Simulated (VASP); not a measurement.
# 1 units of SrZrO3 (001), ZrO2 faces on Au(100) in VASP, part 3 of 5

How does 1 units of SrZrO3 (001), ZrO2 faces on Au(100) behave as a surface?

VASP 6.6.1; PBE; plane waves and PAW (Au, Zr_sv, O, Sr_sv).

So far. Step 3 (Going on with the relaxation): The run ended after 4 ionic steps, 0.000 eV below its first step, once the forces on the free atoms met EDIFFG = -0.03.

## 4. Potential and states of the slab

A static run writes the electrostatic potential without exchange and correlation (LVHAR), which is flat in the vacuum and gives the level to count from. The dipole correction cancels the field that unlike faces would set up across the vacuum.

Contents of INCAR:

```
SYSTEM = SrZr2Au8O5
PREC = Normal
ENCUT = 400
EDIFF = 1E-06
NELM = 120
ISMEAR = -1
SIGMA = 0.1
LREAL = Auto
ALGO = Fast
GGA = PE
NBANDS = 114
LASPH = .TRUE.
LORBIT = 11
LWAVE = .FALSE.
LCHARG = .TRUE.
IDIPOL = 3
LDIPOL = .TRUE.
DIPOL = 0.5 0.5 0.516
LVHAR = .TRUE.
LVACPOTAV = .TRUE.
LELF = .TRUE.
NEDOS = 1500
```

Contents of POSCAR:

```
SrZr2Au8O5
1.0
    4.1000000000      0.0000000000      0.0000000000
    0.0000000000      4.1000000000      0.0000000000
    0.0000000000      0.0000000000     30.3171054002
Au Zr O Sr
8 2 5 1
Direct
    0.0000000000      0.5000000000      0.2836454734
    0.5000000000      0.0000000000      0.2838105091
    0.0000000000      0.0000000000      0.3527282402
    0.5000000000      0.5000000000      0.3527282402
    0.0000000000      0.5000000000      0.4222037070
    0.5000000000      0.0000000000      0.4235644323
    0.0000000000      0.0000000000      0.4922502855
    0.5000000000      0.5000000000      0.4922502855
    0.5000000000      0.0000000000      0.5762399668
    0.5000000000      0.0000000000      0.7100317934
    0.0000000000      0.0000000000      0.5809781372
    0.5000000000      0.5000000000      0.5809781372
    0.5000000000      0.0000000000      0.6440726983
    0.0000000000      0.0000000000      0.7107186591
    0.5000000000      0.5000000000      0.7107186591
    0.0000000000      0.5000000000      0.6464443620
```

Contents of KPOINTS:

```
Automatic mesh
0
Gamma
8 8 1
0 0 0
```

Potentials, in the order of the species: Au, Zr_sv, O and Sr_sv (PBE family, release 64).

Launch:

```sh
mpirun -np 4 vasp_std
```

The log of the run:

```text
[banner, memory and clock lines left out]
running    4 mpi-ranks, on    1 nodes
 distrk:  each k-point on    4 cores,    1 groups
 distr:  one band on    1 cores,    4 groups

 POSCAR found type information on POSCAR AuZrO Sr
 POSCAR found :  4 types and      16 ions
 LDA part: xc-table for (Slater+PW92), standard interpolation
|                                                                             |
|           W    W    AA    RRRRR   N    N  II  N    N   GGGG   !!!           |
|           W    W   A  A   R    R  NN   N  II  NN   N  G    G  !!!           |
|           W    W  A    A  R    R  N N  N  II  N N  N  G       !!!           |
|           W WW W  AAAAAA  RRRRR   N  N N  II  N  N N  G  GGG   !            |
|           WW  WW  A    A  R   R   N   NN  II  N   NN  G    G                |
|           W    W  A    A  R    R  N    N  II  N    N   GGGG   !!!           |
|                                                                             |
|     The number of bands has been changed from the values supplied in        |
|     The orbitals not found in the WAVECAR file will be initialized with     |
|     random numbers, which is usually adequate. For correlated               |
|     calculations, however, you should redo the groundstate calculation.     |
|     I found NBANDS = 114. Now, NBANDS = 116.                                |
|                                                                             |

 POSCAR, INCAR and KPOINTS ok, starting setup
 FFT: planning ... GRIDC
 FFT: planning ... GRID_SOFT
 FFT: planning ... GRID
 WAVECAR not read
 entering main loop
       N       E                     dE             d eps       ncg     rms          rms(c)
DAV:   1     0.105554123327E+04    0.10555E+04   -0.63607E+04  3640   0.962E+02
DAV:   2    -0.253378216727E+02   -0.10809E+04   -0.10199E+04  4048   0.278E+02
DAV:   3    -0.106349824314E+03   -0.81012E+02   -0.79564E+02  4348   0.693E+01
DAV:   4    -0.111090425480E+03   -0.47406E+01   -0.47077E+01  5592   0.123E+01
DAV:   5    -0.111314250930E+03   -0.22383E+00   -0.22371E+00  4856   0.206E+00    0.464E+01
RMM:   6    -0.962578644374E+02    0.15056E+02   -0.40643E+01  4063   0.150E+01    0.294E+01
RMM:   7    -0.358792455262E+03   -0.26253E+03   -0.51572E+01  4631   0.115E+01    0.113E+02
RMM:   8    -0.947755123559E+02    0.26402E+03   -0.83649E+00  4085   0.574E+00    0.159E+01
RMM:   9    -0.936674409527E+02    0.11081E+01   -0.66873E+00  4401   0.544E+00    0.520E+00
RMM:  10    -0.926490761147E+02    0.10184E+01   -0.12599E+00  4766   0.266E+00    0.340E+00
RMM:  11    -0.925385485363E+02    0.11053E+00   -0.26906E-01  5236   0.119E+00    0.167E+00
RMM:  12    -0.925253915647E+02    0.13157E-01   -0.12694E-01  5264   0.814E-01    0.967E-01
RMM:  13    -0.925220709860E+02    0.33206E-02   -0.54114E-02  5345   0.489E-01    0.560E-01
RMM:  14    -0.925421477558E+02   -0.20077E-01   -0.25849E-02  5477   0.335E-01    0.541E-01
RMM:  15    -0.925569867347E+02   -0.14839E-01   -0.11664E-02  5729   0.217E-01    0.503E-01
RMM:  16    -0.925681731064E+02   -0.11186E-01   -0.46668E-03  5964   0.131E-01    0.468E-01
RMM:  17    -0.925742577991E+02   -0.60847E-02   -0.28991E-03  5822   0.993E-02    0.445E-01
RMM:  18    -0.925653077208E+02    0.89501E-02   -0.12103E-03  5900   0.642E-02    0.416E-01
RMM:  19    -0.925534834673E+02    0.11824E-01   -0.81210E-04  5695   0.540E-02    0.383E-01
RMM:  20    -0.925276322536E+02    0.25851E-01   -0.25186E-03  5718   0.916E-02    0.310E-01
RMM:  21    -0.925119214795E+02    0.15711E-01   -0.16078E-03  5557   0.764E-02    0.247E-01
RMM:  22    -0.925087002297E+02    0.32212E-02   -0.31965E-04  5787   0.360E-02    0.233E-01
RMM:  23    -0.925097530443E+02   -0.10528E-02   -0.10254E-04  5891   0.196E-02    0.237E-01
RMM:  24    -0.924872186615E+02    0.22534E-01   -0.47968E-03  6540   0.122E-01    0.135E-01
RMM:  25    -0.924805555192E+02    0.66631E-02   -0.18288E-03  6272   0.748E-02    0.784E-02
RMM:  26    -0.924793089811E+02    0.12465E-02   -0.42659E-04  5838   0.394E-02    0.459E-02
RMM:  27    -0.924789163468E+02    0.39263E-03   -0.15844E-03  6292   0.708E-02    0.345E-02
RMM:  28    -0.924788650502E+02    0.51297E-04   -0.13056E-04  5778   0.237E-02    0.318E-02
RMM:  29    -0.924786780404E+02    0.18701E-03   -0.10028E-04  5467   0.196E-02    0.206E-02
RMM:  30    -0.924789181942E+02   -0.24015E-03   -0.81433E-05  5499   0.173E-02    0.245E-02
RMM:  31    -0.924787038983E+02    0.21430E-03   -0.95692E-05  5484   0.192E-02    0.934E-03
RMM:  32    -0.924787135784E+02   -0.96801E-05   -0.19608E-05  5154   0.910E-03    0.379E-03
RMM:  33    -0.924787344958E+02   -0.20917E-04   -0.22925E-05  4943   0.914E-03    0.417E-03
RMM:  34    -0.924787450129E+02   -0.10517E-04   -0.93597E-06  4701   0.604E-03    0.719E-03
RMM:  35    -0.924787500262E+02   -0.50133E-05   -0.31718E-06  3905   0.319E-03    0.766E-03
RMM:  36    -0.924787513364E+02   -0.13102E-05   -0.14441E-06  3239   0.206E-03    0.759E-03
RMM:  37    -0.924787357601E+02    0.15576E-04   -0.48630E-06  4455   0.407E-03    0.454E-03
RMM:  38    -0.924787331247E+02    0.26354E-05   -0.16563E-06  3602   0.245E-03    0.323E-03
RMM:  39    -0.924787329760E+02    0.14872E-06   -0.91430E-07  3121   0.156E-03
|                                                                             |
|           W    W    AA    RRRRR   N    N  II  N    N   GGGG   !!!           |
|           W    W   A  A   R    R  NN   N  II  NN   N  G    G  !!!           |
|           W    W  A    A  R    R  N N  N  II  N N  N  G       !!!           |
|           W WW W  AAAAAA  RRRRR   N  N N  II  N  N N  G  GGG   !            |
|           WW  WW  A    A  R   R   N   NN  II  N   NN  G    G                |
|           W    W  A    A  R    R  N    N  II  N    N   GGGG   !!!           |
|                                                                             |
|     Did not find any points to average over, which means that no vacuum     |
|     field-free region was found. Please increase the size of  your cell     |
|     in the dimension of the dipole correction to obtain accurate            |
|     workfunction values.                                                    |
|                                                                             |

   1 F= -.92478733E+02 E0= -.92436533E+02  d E =-.844003E-01
```

The job ended after 2.3 min (4 MPI ranks of Intel Xeon 6975P-C (Granite Rapids), shared host; peak memory 0.89 GiB).

From OUTCAR (step 4):

```text
 Found     15 irreducible k-points:

   k-points           NKPTS =     15   k-points in BZ     NKDIM =     15   number of bands    NBANDS=    116

   NELECT =     152.0000    total number of electrons

 dipolmoment           0.000000      0.000000     -0.109362 electrons x Angstroem

 E-fermi :   1.2619

 k-point     1 :       0.0000    0.0000    0.0000
  band No.  band energies     occupation
    ...
     72      -0.0977      2.00000
     73       0.1766      1.99996
     74       0.2128      1.99994
     75       0.2128      1.99994
     76       1.1007      1.66726
     77       2.6183      0.00000
     78       3.0399      0.00000
     79       3.0399      0.00000
     80       3.6914      0.00000
     81       3.9627      0.00000
    ...

 k-point     2 :       0.1250    0.0000    0.0000
  band No.  band energies     occupation
    ...
     72      -0.3230      2.00000
     73      -0.1814      2.00000
     74      -0.0698      2.00000
     75       0.1158      1.99998
     76       1.3627      0.53448
     77       2.1835      0.00020
     78       3.0246      0.00000
     79       3.3116      0.00000
     80       3.5842      0.00000
     81       4.0393      0.00000
    ...

  Total       -1.7360332     -1.7360332     -3.5764964      0.0000000      0.0000000      0.0000000
  in kB       -5.4577441     -5.4577441    -11.2437952      0.0000000      0.0000000      0.0000000
  external PRESSURE =      -7.3864278 kB  Pullay stress =       0.0000000 kB

 POSITION                                       TOTAL-FORCE (eV/Angst)
 -----------------------------------------------------------------------------------
      0.00000      2.05000      8.59931         0.000000      0.000000      0.006717
      2.05000      0.00000      8.60431         0.000000      0.000000      0.000473
      0.00000      0.00000     10.69370         0.000000      0.000000      0.008628
      2.05000      2.05000     10.69370         0.000000      0.000000      0.008628
      0.00000      2.05000     12.79999         0.000000      0.000000      0.016153
      2.05000      0.00000     12.84125         0.000000      0.000000     -0.000678
      0.00000      0.00000     14.92360         0.000000      0.000000     -0.002405
      2.05000      2.05000     14.92360         0.000000      0.000000     -0.002405
      2.05000      0.00000     17.46993         0.000000      0.000000      0.002072
      2.05000      0.00000     21.52611         0.000000      0.000000     -0.031191
      0.00000      0.00000     17.61358         0.000000      0.000000      0.013851
      2.05000      2.05000     17.61358         0.000000      0.000000      0.013851
      2.05000      0.00000     19.52642         0.000000      0.000000      0.018904
      0.00000      0.00000     21.54693         0.000000      0.000000     -0.022467
      2.05000      2.05000     21.54693         0.000000      0.000000     -0.022467
      0.00000      2.05000     19.59832         0.000000      0.000000     -0.007662
 -----------------------------------------------------------------------------------
    total drift:                                0.000000     -0.000000      0.029262

  FREE ENERGIE OF THE ION-ELECTRON SYSTEM (eV)
  ---------------------------------------------------
  free  energy   TOTEN  =       -92.4787329760 eV

  energy  without entropy=      -92.3943326613  energy(sigma->0) =      -92.43653282

 vacuum level on the upper side and lower side of the slab         5.143         6.313

 total charge
# of ion       s       p       d       tot
------------------------------------------
    1        0.553   0.222   8.782   9.557
    2        0.553   0.224   8.780   9.557
    3        0.519   0.317   8.767   9.602
    4        0.519   0.317   8.767   9.602
    5        0.518   0.318   8.769   9.606
    6        0.517   0.323   8.760   9.599
    7        0.549   0.270   8.768   9.586
    8        0.549   0.270   8.768   9.586
    9        2.195   6.072   1.454   9.721
   10        2.201   6.072   1.508   9.781
   11        1.597   3.481   0.000   5.078
   12        1.597   3.481   0.000   5.078
   13        1.588   3.514   0.000   5.102
   14        1.592   3.499   0.000   5.090
   15        1.592   3.499   0.000   5.090
   16        1.994   5.773   0.171   7.939
--------------------------------------------------
tot         18.632  37.649  73.294 129.575

[... 8 parts as in an earlier step ...]

[... 5 further parts left out ...]
```

This step gave:

```yaml
electronic_cycles: 39
free_energy_toten: -92.4787 eV
fermi_energy: 1.262 eV
dos_at_the_fermi_level: 2.427 states/eV/cell
dipole_moment: 0, 0, -0.1094 e·Å
vacuum_levels: 5.160, 6.334 eV
work_functions_of_the_upper_and_lower_face: 3.898, 5.072 eV
```

The density of states has structure finer than the step of the table below, so its rows give means over 1 eV, whole bins alone (the curve runs from -12.0 to 7.95 eV). Peaks (eV: height): total -4.0: 29.0, -2.0: 28.9, 7.3: 14.1; Au s -6.5: 1.48, -6.0: 1.37, 2.5: 1.26, 5.1: 0.899; Au p -4.0: 0.575, 3.0: 0.663, 5.1: 0.880, 7.4: 1.10; Au d -4.0: 18.9, -3.3: 17.3, -2.4: 18.7; Zr d -4.5: 1.61, 3.6: 3.27, 4.5: 3.39, 7.0: 1.40.

Means over bins of 0.090 eV. Table of density of states by energy, zero at the Fermi level; means over each step; values in states/eV/cell:

```
energy (eV)   total    Au s     Au p     Au d     Zr d      O p     Sr d
        -10  1.2e-4  5.1e-5        0        0        0        0        0
         -9   0.213   0.118  0.00435  0.00100   7.0e-5   1.2e-4        0
         -8   0.681   0.348   0.0287   0.0241   4.4e-4   6.9e-4        0
         -7    2.62   0.889    0.118    0.741  0.00341  0.00671        0
         -6    11.5    1.25    0.288     7.40   0.0301   0.0738   5.5e-4
         -5    19.3   0.350    0.414     11.7    0.864     2.31   0.0133
         -4    26.6   0.291    0.479     16.3    0.961     3.83   0.0421
         -3    24.7   0.230    0.347     16.4    0.557     3.38   0.0438
         -2    24.9   0.249    0.211     15.1    0.234     5.42   0.0501
         -1    6.19   0.338    0.216     2.00   0.0394     2.23   0.0156
          0    2.67   0.453    0.341    0.938   0.0169    0.178  0.00202
          1    2.73   0.530    0.470    0.719   0.0465   0.0841  0.00229
          2    3.54   0.676    0.469    0.658    0.482    0.106  0.00958
          3    6.40   0.761    0.592    0.650     1.68    0.278   0.0348
          4    7.84   0.459    0.572    0.459     2.93    0.559   0.0903
          5    9.32   0.736    0.754    0.517     2.66    0.633    0.262
          6    8.76   0.538    0.717    0.382     1.09    0.445    0.930
          7    13.3   0.559    0.903    0.434     1.28    0.640     2.77
```

The planar average of the electrostatic potential oscillates, so the rows of the table below give means over windows of 2.22 Å about each position, cut where the curve ends. Its maxima inside the range that stand out by 2 % of the span (Å: eV): 3.9: 5.07, 9.6: -0.673, 11.7: -0.448, 13.8: -0.592, 16.3: 1.74, 18.6: 0.0204, 20.4: -0.948. Its minima: 8.6: -15.6, 10.7: -16.0, 12.8: -16.0, 15.0: -15.8, 17.6: -14.1, 19.6: -6.17, 21.5: -13.9.

Zero at the Fermi level. Planar average of the electrostatic potential against height; means over each step:

```
height (Å)  planar average of the electrostatic potential (eV)
      1.11                                                4.86
      3.33                                                5.07
      5.55                                                5.03
      7.77                                               -3.97
      9.99                                               -9.02
     12.21                                               -8.78
     14.43                                               -8.69
     16.65                                               -4.49
     18.87                                               -4.17
     21.09                                               -6.50
     23.31                                                3.07
     25.53                                                3.90
     27.75                                                3.90
     29.97                                                3.90
```

Density of states in the PAW spheres, an atom over height of the layer and energy from the Fermi level.

Values in states/eV, 22 rows by 9 columns, each cell a mean:
```
0.21 0.21 0.21 0.20 0.02 0.05 0.02 0.00 0.00
0.21 0.22 0.23 0.21 0.02 0.05 0.02 0.00 0.01
0.21 0.22 0.24 0.21 0.01 0.07 0.02 0.01 0.08
0.24 0.23 0.24 0.21 0.01 0.15 0.04 0.01 0.26
0.38 0.30 0.33 0.41 0.02 0.53 0.23 0.03 0.60
1.02 0.97 0.89 1.07 0.09 1.13 0.82 0.06 0.87
2.48 2.33 2.08 1.62 0.17 1.09 0.82 0.09 1.12
3.09 2.20 2.03 2.18 0.21 0.83 0.40 0.08 0.83
2.79 1.72 1.86 2.16 0.21 0.67 0.17 0.07 0.55
2.72 1.60 1.83 2.18 0.28 0.72 0.44 0.08 0.76
2.46 1.51 1.73 2.57 0.45 0.88 1.06 0.11 0.62
2.19 2.09 2.22 2.61 0.46 0.63 1.22 0.10 0.51
1.73 2.13 2.26 2.10 0.69 0.60 1.76 0.09 0.69
1.43 1.94 1.76 1.94 0.90 0.77 1.44 0.07 0.49
1.20 1.64 1.41 1.74 0.64 0.61 0.44 0.04 0.12
0.94 1.73 1.48 1.23 0.18 0.16 0.07 0.01 0.01
0.77 1.79 1.85 1.03 0.04 0.03 0.02 0.00 0.00
0.34 1.03 1.19 0.57 0.01 0.01 0.01 0.00 0.00
0.18 0.55 0.60 0.29 0.01 0.01 0.00 0.00 0.00
0.09 0.20 0.19 0.13 0.00 0.00 0.00 0.00 0.00
0.06 0.14 0.13 0.08 0.00 0.00 0.00 0.00 0.00
0.02 0.06 0.07 0.03 0.00 0.00 0.00 0.00 0.00
```
Columns: height of the layer (Å) from 8.6 to 21.5 (not evenly spaced); rows upwards: energy from the Fermi level (eV) from -7.9 to 0.5.

ELF in the ca plane at fractional y = 0.000, with atoms of Au and Zr and O within 0.2 Å of it. It is the smooth field of the valence electrons, not physical close to the nuclei.

Ten even steps from '0' (0.00) to '9' (0.82), each cell a mean:
```
11134100231499898300026988987510000000000000
22223322332268885111113788864341000000000000
33322334431123421246521234321110000000000000
22332222321368851599952588630000000000000000
00132211211699993797973899972000000000000000
00033111111799994785874999983000000000000000
10232222211589972699962799851000000000000000
33332233331135521378741255310000000000000000
33223333431135653123312456543220000000000000
11224201231389997200015999986422000000000000
11134000131497598400027966998200000000000000
```
Columns run along c (16.0 Å, from fractional 0.41 to 0.94 of the cell), rows up along a (4.1 Å). Atoms in or near the plane, at fractional coordinates: Au at (0.42, 0.50), Au at (0.49, 0.00), Zr at (0.58, 0.50), Zr at (0.71, 0.50), O at (0.58, 0.00), O at (0.64, 0.50), O at (0.71, 0.00).

Valence density in the ca plane at fractional y = 0.000, with atoms of Au and Zr and O within 0.2 Å of it. It is the smooth field of the valence electrons, not physical close to the nuclei.

Ten even steps from '0' (0.0 e/Å³) to '9' (7.1 e/Å³), each cell a mean:
```
10000001354310015730000000277200000000000000
10000000122100001210000000122100000000000000
00000000000000001100000000011000000000000000
00122200000000013310012100133100000000000000
00245310000000146631157511466300000000000000
00256410000000147731169611477410000000000000
00234310000000035420134310254200000000000000
00011100000000001100000000011000000000000000
00000000111100001100000000011000000000000000
10000001233200013420000000144100000000000000
20000001355310027940000000398300000000000000
```
Columns run along c (16.0 Å, from fractional 0.38 to 0.91 of the cell), rows up along a (4.1 Å). Atoms in or near the plane, at fractional coordinates: Au at (0.42, 0.50), Au at (0.49, 0.00), Zr at (0.58, 0.50), Zr at (0.71, 0.50), O at (0.58, 0.00), O at (0.64, 0.50), O at (0.71, 0.00).

Electrostatic potential energy in the ca plane at fractional y = 0.000, with atoms of Au and Zr and O within 0.2 Å of it. With pseudopotentials it is smooth inside the atoms' cores, unlike the true potential.

Ten even steps from '0' (-63 eV) to '9' (5 eV), each cell a mean:
```
58999996200279983259999999722799999999999999
79999998533589998789999999977999999999999999
99977899877899987789999999877899999999999999
98632479999999742258987897422479999999999999
97300159999998510026842485100268999999999999
97300058999998410016732285100158999999999999
98411269999998620137864686201378999999999999
99765689999999864579999998645689999999999999
89999999755799998899999999988999999999999999
69999997311379995479999999844899999999999999
48999996100169972239999999522699999999999999
```
Columns run along c (16.0 Å, from fractional 0.38 to 0.91 of the cell; values clipped at the 3rd and 97th percentile), rows up along a (4.1 Å). Atoms in or near the plane, at fractional coordinates: Au at (0.42, 0.50), Au at (0.49, 0.00), Zr at (0.58, 0.50), Zr at (0.71, 0.50), O at (0.58, 0.00), O at (0.64, 0.50), O at (0.71, 0.00).

The map of layer states is cut here 0.5 eV above the Fermi level, so it leaves out the states above that.

The vacuum level lies 3.90 eV above the Fermi level at the upper face; the two faces differ by 1.17 eV, the step that the slab's dipole of -0.109 e·Å makes.

VASP counts the dipole in electrons times Å, so a positive number points the physical dipole along −c.

The program found no field-free point at its default tolerance, and its printed vacuum level lies off the flat part of the planar average, by -0.02 eV at the upper face; the levels here are read from the flat part.

On this mesh the fine structure of the density of states is sampling noise, and high empty states may be cut by the number of bands.

(Continued in part 4 of 5.)

[Lines on the potential files, build, host, timing and source positions are cut from VASP's logs without a mark.]

[Logs are printed without paths, hosts, clocks, repeated set-up lines and the standing remarks that a program may print on its own settings, such as how far it seeks lower states.]

[Hosts, paths, dates, database ids (printed as entryN), source tags and the programs' standing remarks are cut or masked in the printed files.]

[In band tables of VASP the shares of atoms and orbitals are scaled to a sum of 1 inside the atoms' spheres.]

[Runs that stopped without an error message from VASP are left out.]
